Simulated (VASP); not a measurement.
Method: PBEsol GGA, VASP's PBE PAW potentials (set 64) (plane waves; VASP).

A VASP calculation is set up with these files.

### KPOINTS
```
Automatic mesh
0
Gamma
  5 5 5
```

**POSCAR**
```
CeIn3
1
    4.6907400000     0.0000000000     0.0000000000
    0.0000000000     4.6907400000     0.0000000000
    0.0000000000     0.0000000000     4.6907400000
Ce In
1 3
Direct
  0.0000000000   0.0000000000   0.0000000000
  0.0000000000   0.5000000000   0.5000000000
  0.5000000000   0.0000000000   0.5000000000
  0.5000000000   0.5000000000   0.0000000000
```

### INCAR
```
# general
SYSTEM  = CeIn3
PREC    = Accurate
ENCUT   = 300
LREAL   = .False.
LASPH   = .True.

# electronic loop
EDIFF   = 1E-6
NELM    = 100
ALGO    = Normal
LMAXMIX = 6

# smearing
ISMEAR  = -1
SIGMA   = 0.1

# functional
GGA     = PS

# spin
ISPIN   = 2
MAGMOM  = 1.0 3*0.0

# ions
IBRION  = 2
NSW     = 50
ISIF    = 3
EDIFFG  = -0.01

# output
LWAVE   = .False.
LCHARG  = .False.
LORBIT  = 11
```

POTCAR, in this order: Ce In_d (PBE.64 set). Program: vasp_std.

Output

**OSZICAR**
```
       N       E                     dE             d eps       ncg     rms          rms(c)
DAV:   1     0.429693202634E+03    0.42969E+03   -0.17018E+04  1240   0.157E+03
DAV:   2     0.526575574949E+02   -0.37704E+03   -0.36526E+03  1247   0.377E+02
DAV:   3    -0.135824940615E+02   -0.66240E+02   -0.64842E+02  1687   0.172E+02
DAV:   4    -0.176246215563E+02   -0.40421E+01   -0.37455E+01  1610   0.432E+01
DAV:   5    -0.179016346570E+02   -0.27701E+00   -0.27666E+00  2273   0.795E+00    0.679E+00
DAV:   6    -0.174658369995E+02    0.43580E+00   -0.18158E+00  1708   0.118E+01    0.380E+00
DAV:   7    -0.178143499773E+02   -0.34851E+00   -0.38054E+00  1718   0.642E+00    0.100E+01
DAV:   8    -0.173654875137E+02    0.44886E+00   -0.32190E+00  1746   0.668E+00    0.159E+00
DAV:   9    -0.173837581719E+02   -0.18271E-01   -0.28948E-01  1817   0.180E+00    0.106E+00
DAV:  10    -0.173751445782E+02    0.86136E-02   -0.41663E-02  2084   0.935E-01    0.178E-01
DAV:  11    -0.173761175355E+02   -0.97296E-03   -0.78309E-03  1983   0.303E-01    0.362E-01
DAV:  12    -0.173756876178E+02    0.42992E-03   -0.16807E-03  2092   0.157E-01    0.241E-01
DAV:  13    -0.173754744356E+02    0.21318E-03   -0.88146E-04  1906   0.906E-02    0.702E-02
DAV:  14    -0.173754553683E+02    0.19067E-04   -0.15223E-04  1758   0.357E-02    0.237E-02
DAV:  15    -0.173754626185E+02   -0.72502E-05   -0.37336E-05  1478   0.128E-02    0.118E-02
DAV:  16    -0.173754636232E+02   -0.10046E-05   -0.19936E-05  1142   0.710E-03    0.447E-03
DAV:  17    -0.173754646962E+02   -0.10730E-05   -0.12248E-05   880   0.451E-03    0.200E-03
DAV:  18    -0.173754662767E+02   -0.15805E-05   -0.16216E-05   788   0.365E-03    0.467E-04
DAV:  19    -0.173754670628E+02   -0.78616E-06   -0.76611E-06   753   0.291E-03
   1 F= -.17375467E+02 E0= -.17270997E+02  d E =-.173755E+02  mag=     0.6234
       N       E                     dE             d eps       ncg     rms          rms(c)
DAV:   1    -0.211445788143E+02   -0.37691E+01   -0.76774E+01  1401   0.103E+02    0.131E+01
DAV:   2    -0.218516376463E+02   -0.70706E+00   -0.52473E+01  1759   0.431E+01    0.317E+01
DAV:   3    -0.186172921845E+02    0.32343E+01   -0.10388E+02  1834   0.297E+01    0.791E+00
DAV:   4    -0.183029384954E+02    0.31435E+00   -0.57218E+00  1704   0.140E+01    0.663E+00
DAV:   5    -0.179897665612E+02    0.31317E+00   -0.41235E-01  1944   0.283E+00    0.573E+00
DAV:   6    -0.178610717787E+02    0.12869E+00   -0.63822E-02  1933   0.940E-01    0.523E+00
DAV:   7    -0.175199899821E+02    0.34108E+00   -0.53694E-01  1855   0.243E+00    0.314E+00
DAV:   8    -0.174928549287E+02    0.27135E-01   -0.50571E-02  1924   0.704E-01    0.263E+00
DAV:   9    -0.174127466973E+02    0.80108E-01   -0.39047E-01  1828   0.184E+00    0.722E-01
DAV:  10    -0.174218780401E+02   -0.91313E-02   -0.14857E-01  2074   0.119E+00    0.993E-01
DAV:  11    -0.174254988617E+02   -0.36208E-02   -0.55767E-03  1935   0.304E-01    0.113E+00
DAV:  12    -0.174265743635E+02   -0.10755E-02   -0.15776E-03  2051   0.930E-02    0.120E+00
DAV:  13    -0.174265974566E+02   -0.23093E-04   -0.16853E-04  1735   0.349E-02    0.120E+00
DAV:  14    -0.174131887456E+02    0.13409E-01   -0.55586E-02  1887   0.712E-01    0.312E-01
DAV:  15    -0.174129564355E+02    0.23231E-03   -0.40991E-03  1929   0.186E-01    0.132E-01
DAV:  16    -0.174130042959E+02   -0.47860E-04   -0.32264E-03  1986   0.166E-01    0.902E-02
DAV:  17    -0.174129694366E+02    0.34859E-04   -0.24339E-04  1898   0.481E-02    0.727E-02
DAV:  18    -0.174129063913E+02    0.63045E-04   -0.35871E-04  1597   0.560E-02    0.169E-02
DAV:  19    -0.174129072698E+02   -0.87844E-06   -0.31481E-05  1725   0.194E-02    0.356E-03
DAV:  20    -0.174129073810E+02   -0.11118E-06   -0.33490E-06   988   0.736E-03
   2 F= -.17412907E+02 E0= -.17314173E+02  d E =-.374403E-01  mag=    -0.0013
       N       E                     dE             d eps       ncg     rms          rms(c)
DAV:   1    -0.178569570446E+02   -0.44405E+00   -0.75984E+00  1445   0.337E+01    0.656E+00
DAV:   2    -0.201470868296E+02   -0.22901E+01   -0.36088E+01  1800   0.271E+01    0.838E+00
DAV:   3    -0.177521320265E+02    0.23950E+01   -0.45416E+00  2016   0.132E+01    0.488E+00
DAV:   4    -0.180282299384E+02   -0.27610E+00   -0.11847E+01  1976   0.999E+00    0.970E+00
DAV:   5    -0.174080945995E+02    0.62014E+00   -0.53966E+00  1761   0.873E+00    0.126E+00
DAV:   6    -0.174374155521E+02   -0.29321E-01   -0.45493E-01  1753   0.165E+00    0.115E+00
DAV:   7    -0.174616337240E+02   -0.24218E-01   -0.74857E-02  1964   0.761E-01    0.178E+00
DAV:   8    -0.174184135160E+02    0.43220E-01   -0.18819E-01  1954   0.133E+00    0.386E-01
DAV:   9    -0.174201517729E+02   -0.17383E-02   -0.80308E-03  1928   0.297E-01    0.406E-01
DAV:  10    -0.174181754693E+02    0.19763E-02   -0.10525E-02  1851   0.331E-01    0.117E-01
DAV:  11    -0.174182834830E+02   -0.10801E-03   -0.14160E-03  2026   0.119E-01    0.138E-01
DAV:  12    -0.174185516998E+02   -0.26822E-03   -0.66738E-04  1709   0.810E-02    0.201E-01
DAV:  13    -0.174185541396E+02   -0.24398E-05   -0.52995E-05  1761   0.329E-02    0.206E-01
DAV:  14    -0.174184848523E+02    0.69287E-04   -0.31667E-05  1602   0.193E-02    0.190E-01
DAV:  15    -0.174181728074E+02    0.31204E-03   -0.11948E-03  1778   0.103E-01    0.643E-02
DAV:  16    -0.174182550956E+02   -0.82288E-04   -0.23098E-04  1776   0.515E-02    0.980E-02
DAV:  17    -0.174181934876E+02    0.61608E-04   -0.90766E-05  1624   0.327E-02    0.632E-02
DAV:  18    -0.174181679010E+02    0.25587E-04   -0.71596E-05  1765   0.248E-02    0.319E-02
DAV:  19    -0.174181670498E+02    0.85120E-06   -0.76553E-06  1239   0.890E-03
   3 F= -.17418167E+02 E0= -.17315848E+02  d E =-.427000E-01  mag=    -0.0017
```

### OUTCAR
```
------------------------ aborting loop because EDIFF is reached ----------------------------------------
  FORCE on cell =-STRESS in cart. coord.  units (eV):
  Direction    XX          YY          ZZ          XY          YZ          ZX
  --------------------------------------------------------------------------------------
  Total       -0.0327235     -0.0327235     -0.0327235      0.0000000      0.0000000      0.0000000
  in kB       -0.5333453     -0.5333453     -0.5333453      0.0000000      0.0000000      0.0000000
  external PRESSURE =      -0.5333453 kB  Pullay stress =       0.0000000 kB
  volume of cell :       98.30
      direct lattice vectors                 reciprocal lattice vectors
     4.615164649  0.000000000  0.000000000     0.216676993  0.000000000  0.000000000
    -0.000000000  4.615164649  0.000000000    -0.000000000  0.216676993  0.000000000
    -0.000000000 -0.000000000  4.615164649    -0.000000000 -0.000000000  0.216676993
 POSITION                                       TOTAL-FORCE (eV/Angst)
 -----------------------------------------------------------------------------------
      0.00000      0.00000      0.00000         0.000000      0.000000      0.000000
     -0.00000      2.30758      2.30758        -0.000000      0.000000      0.000000
      2.30758     -0.00000      2.30758         0.000000     -0.000000      0.000000
      2.30758      2.30758      0.00000         0.000000      0.000000      0.000000
 -----------------------------------------------------------------------------------
    total drift:                                0.000000      0.000000      0.000000
  FREE ENERGIE OF THE ION-ELECTRON SYSTEM (eV)
  ---------------------------------------------------
  free  energy   TOTEN  =       -17.4181670498 eV

  energy  without entropy=      -17.2135289393  energy(sigma->0) =      -17.31584799

 total charge

# of ion       s       p       d       f       tot
--------------------------------------------------
    1        1.983   5.677   0.998   0.965   9.624
    2        0.933   0.677   9.840   0.000  11.450
    3        0.933   0.677   9.840   0.000  11.450
    4        0.933   0.677   9.840   0.000  11.450
--------------------------------------------------
tot          4.783   7.707  30.518   0.965  43.973

 magnetization (x)

# of ion       s       p       d       f       tot
--------------------------------------------------
    1       -0.000  -0.000   0.000   0.001   0.001
    2        0.000   0.000   0.000   0.000   0.000
    3        0.000   0.000   0.000   0.000   0.000
    4        0.000   0.000   0.000   0.000   0.000
--------------------------------------------------
tot         -0.000   0.000   0.000   0.001   0.001

 reached required accuracy - stopping structural energy minimisation
```
(Selected blocks of OUTCAR.)

**CONTCAR**
```
CeIn3
   1.00000000000000
     4.6151646492872986    0.0000000000000000    0.0000000000000000
    -0.0000000000000000    4.6151646492872986    0.0000000000000000
    -0.0000000000000000   -0.0000000000000000    4.6151646492872986
  Ce              In
     1     3
Direct
     0.0000000000000000    0.0000000000000000    0.0000000000000000
     0.0000000000000000    0.5000000000000000    0.5000000000000000
     0.5000000000000000    0.0000000000000000    0.5000000000000000
     0.5000000000000000    0.5000000000000000    0.0000000000000000
```

At this cut-off the stress carries a Pulay error, which pulls relaxed volumes low. Energy and stress use the plane-wave basis of the starting cell.

The structure comes from a measured CeIn3 entry (Pm-3m) of the Crystallography Open Database, whose conditions weren't checked. This run relaxes it. Symmetry was kept, so distortions that lower it aren't found. The starting moment on Ce is lost during the relaxation, so the final cell belongs to a non-magnetic state in plain PBEsol, without a U on the 4f shell. Real CeIn3 orders antiferromagnetically at low temperature, which a cell with one Ce atom can't show. The run is one of a series of settings (EDIFFG = -0.01, IBRION = 2, ISIF = 3, NSW = 50 against the base run), some of them coarse on purpose. VASP warned that the highest band is occupied, so more bands are needed.
